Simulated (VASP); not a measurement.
Consider the following.

```yaml
crystal:
  lattice:
    - [0.00000, 1.94759, 1.94759]
    - [1.94759, 0.00000, 1.94759]
    - [1.94759, 1.94759, 0.00000]
  atoms:
    - { symbol: Pd, position: [0.00000, 0.00000, 0.00000] }
```

These are SCAN meta-GGA, VASP's PBE PAW potentials (set 64) (plane waves; VASP) values and carry that method's errors. Numerical set-up: no spin polarisation (non-magnetic state; SCAN tends to make Pd ferromagnetic, unlike the real metal), 520 eV cut-off, 18×18×18 Γ-centred mesh, tetrahedra with Blöchl corrections, potentials Pd.

Tabulate the total density of states (states/eV per cell) against energy (eV; zero at the valence-band maximum or, without a gap, the Fermi level).

(E (eV), DOS (states/eV)): (-9.24, 0.00); (-8.66, 0.00); (-8.18, 0.00); (-7.70, 0.00); (-7.12, 0.03); (-6.54, 0.07); (-6.06, 0.10); (-5.58, 0.17); (-5.00, 1.69); (-4.42, 1.95); (-3.94, 1.38); (-3.45, 1.48); (-2.88, 1.95); (-2.30, 1.38); (-1.81, 1.58); (-1.33, 1.99); (-0.75, 1.55); (-0.17, 2.60); (0.31, 0.67); (0.79, 0.22); (1.37, 0.23); (1.95, 0.24); (2.43, 0.24); (2.91, 0.24); (3.49, 0.24)
Within 2 eV below the Fermi level the largest weight inside VASP's projection spheres is Pd d.

The compound is Pd in the fcc structure. It was relaxed first.
